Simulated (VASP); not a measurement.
```xyz
2
Lattice="1.2621 -2.1289 0.0000 1.2621 2.1289 0.0000 0.0000 0.0000 4.1581" Properties=species:S:1:pos:R:3 pbc="T T T"
Co     1.2621     0.7096     1.0395
Co     1.2885    -0.7096     3.1186
```
Starting moments (μB, in the order of the record's atoms Co Co): 1.8 1.8.

The base run (VASP): PBE GGA, plane waves, VASP's PBE PAW potentials (set 64). Settings: 400 eV cut-off, 15×15×8 Γ-centred mesh, first-order Methfessel-Paxton smearing of 0.10 eV, potentials Co.

The k-mesh is varied, both in its spacing (KSPACING) and in whether it is centred on Γ (KGAMMA); ΔE counts from the most expensive setting. The base run took about 3 core-minutes. The timings are rough (shared machines, no repeats); factors under 2 mean little.

Pressures at a finite cut-off, here 400 eV, hold a Pulay part, which wasn't tested here.

| setting | cost over the base run | electronic steps | ΔE (meV/atom) | pressure (GPa) |
|---|---|---|---|---|
| KGAMMA = .FALSE., KSPACING = 0.8, KPOINTS file removed | about 1/10 | 14 | -17.1 | -5.02 |
| KGAMMA = .TRUE., KSPACING = 0.6, KPOINTS file removed | about 1/8 | 13 | 31.8 | -4.17 |
| KGAMMA = .TRUE., KSPACING = 0.4, KPOINTS file removed | about 1/4 | 12 | -0.9 | -6.52 |
| KGAMMA = .FALSE., KSPACING = 0.35, KPOINTS file removed | about 1/3 | 13 | 4.4 | -7.49 |
| base run | reference | 13 | 0.0 | -6.14 |
| KGAMMA = .TRUE., KSPACING = 0.2, KPOINTS file removed | within a factor of 2 | 13 | 0.0 | -6.14 |

KSPACING = 0.2 gives the same 15×15×8 mesh as the base run, so their agreement is no test of convergence.

Left out are runs that failed, have no time on record or changed the cell.

The compound is Co in the hcp structure. The cell was not relaxed at this level, it is distorted from the ideal structure.
